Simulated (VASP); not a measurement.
These are LDA (Ceperley-Alder, Perdew-Zunger), VASP's LDA PAW potentials (set 64) (plane waves; VASP) values and carry that method's errors.

VASP ran on this input.

**INCAR**
```
! general
SYSTEM   =  CoSb3
PREC     =  Accurate
ENCUT    =  180
LREAL    =  Auto
LASPH    =  T

! electronic loop
EDIFF    =  1E-6
NELM     =  100
ALGO     =  Normal
LMAXMIX  =  4

! smearing
ISMEAR   =  -1
SIGMA    =  0.136

! ions
ISIF     =  2

! output
LWAVE    =  F
LCHARG   =  F
```

### KPOINTS
```
Automatic mesh
0
G
3 3 3
0.5 0.5 0.5
```

File POSCAR:
```
CoSb3
1
   -4.6288960000     4.6288960000     4.6288960000
    4.6288960000    -4.6288960000     4.6288960000
    4.6288960000     4.6288960000    -4.6288960000
Co Sb
4 12
Direct
  0.0000000000   0.0000000000   0.5000000000
  0.5000000000   0.5000000000   0.5000000000
  0.0000000000   0.5000000000   0.0000000000
  0.5000000000   0.0000000000   0.0000000000
  0.8412600000   0.1751100000   0.3338500000
  0.1587400000   0.8248900000   0.6661500000
  0.8412600000   0.5074100000   0.6661500000
  0.1587400000   0.4925900000   0.3338500000
  0.3338500000   0.8412600000   0.1751100000
  0.6661500000   0.1587400000   0.8248900000
  0.6661500000   0.8412600000   0.5074100000
  0.3338500000   0.1587400000   0.4925900000
  0.1751100000   0.3338500000   0.8412600000
  0.8248900000   0.6661500000   0.1587400000
  0.5074100000   0.6661500000   0.8412600000
  0.4925900000   0.3338500000   0.1587400000
```

POTCAR, in this order: Co Sb (LDA.64 set). Program: vasp_std.

A cut-off of 180 eV is far too low for Co: the stress carries a large Pulay error, which pulls relaxed volumes low, and the energy and forces aren't converged either. The cell is also stretched beyond its equilibrium size, so the pressure isn't a property of CoSb3 at rest.

### Question
What does the run give for the energy per atom (σ→0), pressure, largest force?

### Answer

```json
{
 "energy per atom (σ→0)": "-5.570 eV/atom",
 "pressure": "-33.31 GPa",
 "largest_force": "0.270 eV/Å"
}
```

OSZICAR:
```
...
DAV:  11    -0.892381822952E+02    0.13475E-01   -0.19406E-01   581   0.296E+00    0.102E+00
DAV:  12    -0.892304879124E+02    0.76944E-02   -0.19404E-02   551   0.865E-01    0.464E-01
DAV:  13    -0.892303631229E+02    0.12479E-03   -0.39199E-03   622   0.231E-01    0.164E-01
DAV:  14    -0.892304179919E+02   -0.54869E-04   -0.63899E-04   607   0.147E-01    0.971E-02
DAV:  15    -0.892303581646E+02    0.59827E-04   -0.17653E-04   607   0.878E-02    0.468E-02
DAV:  16    -0.892303593426E+02   -0.11780E-05   -0.11059E-05   493   0.114E-02    0.179E-02
DAV:  17    -0.892303585611E+02    0.78153E-06   -0.12168E-06   277   0.752E-03
   1 F= -.89230359E+02 E0= -.89114882E+02  d E =-.230953E+00
```

The structure comes from a computed database's CoSb3 entry, with its cell scaled up; how it stands against other phases isn't given here. The cell was not relaxed at this level. The run is one of a series of settings (ENCUT = 180, GGA removed, ISMEAR = -1, KPOINTS 3×3×3 Γ-centred mesh shifted by (0.5, 0.5, 0.5), POTCAR Co Sb (LDA.64 set) against the base run), some of them coarse on purpose. The run is not spin-polarised, so no magnetic state was tried.
